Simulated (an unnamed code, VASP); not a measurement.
**Al3Pd: VASP beside the unnamed code**

The input INCAR:

```
  ALGO = Normal
  EDIFF = 1E-7
  ENCUT = 520
  GGA = PE
  ISIF = 2
  ISMEAR = 0
  LASPH = T
  LCHARG = F
  LREAL = F
  LWAVE = F
  NBANDS = 18
  NELM = 80
  PREC = Accurate
  SIGMA = 0.1
```

Contents of KPOINTS:

```
k-points
0
Gamma
  6 6 2
```

The input POSCAR:

```
Al3Pd
1.0
    2.5662647931     -1.4838683003      0.0000000000
    2.5662647931      1.4838683003      0.0000000000
   -0.1598377105      0.0000000000      8.4015521426
Al Pd
3 1
Direct
    0.1653825501      0.1653825501      0.0000167294
    0.5052155880      0.5052155880      0.7352055676
    0.4948783952      0.4948783952      0.2647575780
    0.8336568590      0.8336568590      0.5000201250
```

Input for the unnamed code:

```yaml
crystal:
  lattice:
    - [2.5662647931, -1.4838683003, 0.0]
    - [2.5662647931, 1.4838683003, 0.0]
    - [-0.1598377105, 0.0, 8.4015521426]
  atoms:
    - { symbol: Al, position: [0.1653825501, 0.1653825501, 1.67294e-05] }
    - { symbol: Al, position: [0.505215588, 0.505215588, 0.7352055676] }
    - { symbol: Al, position: [0.4948783952, 0.4948783952, 0.264757578] }
    - { symbol: Pd, position: [0.833656859, 0.833656859, 0.500020125] }
basis:
  ecutwfc: 420
kpoints:
  mp_grid: { grid: [6, 6, 2] }
hamiltonian:
  xc: pbe
scf:
  occupations: { method: gaussian, width: 0.1 }
  lower_state_search: "off"
output:
  forces: true
  stress: true
  eigenvalues: true
```

Change from the starting cell: the structure that the rattled cell fell into.

Alike in both runs: task single point; functional PBE; k mesh 6 × 6 × 2; occupations gaussian, width 0.1 eV; no spin polarisation.

```csv
,VASP,unnamed code
version,VASP 6.6.1,unnamed code
potentials or method,"VASP PAW PBE potentials, release 64 (Al, Pd)","scalar-relativistic, plane waves, PAW"
plane-wave cutoff (eV),520,420
valence electrons in the cell,19,27
```

|  | VASP | unnamed code | unnamed code less VASP |
| --- | --- | --- | --- |
| gap on the k mesh at the Fermi level (eV) | none | none | - |
| pressure (GPa) | 0.4 | 0.5 | +0.02 |
| largest component of the traceless stress (GPa) | 0.58 | 0.58 | +0.003 |
| rms of the force components (eV/Å) | 0.031 | 0.029 | -0.0019 |

Atom by atom the forces differ by 0.002 eV/Å (rms over components). A gap of «none» marks a metal or a gap that the smearing closes. The functional is the same, so the differences come from potentials, cutoffs and numerics. The two sets of potentials don't hold the same shells in valence.

Caveats: the k mesh is coarse (spacing up to 0.41 Å⁻¹), so the values aren't converged.

Time and hardware:

- unnamed code: 2.4 s of wall time on 1 thread of an Arm Neoverse V2, started by `dft run input.yaml --threads 1 --pin off --max-ram 2560MiB --backend cpu --events-out ev --progress --plain --runs-dir out`.

Each run was timed once on a host shared with other jobs, which can slow it. A run may also have computed things that aren't shown. The unnamed code was a development build. These times show the scale of the cost.
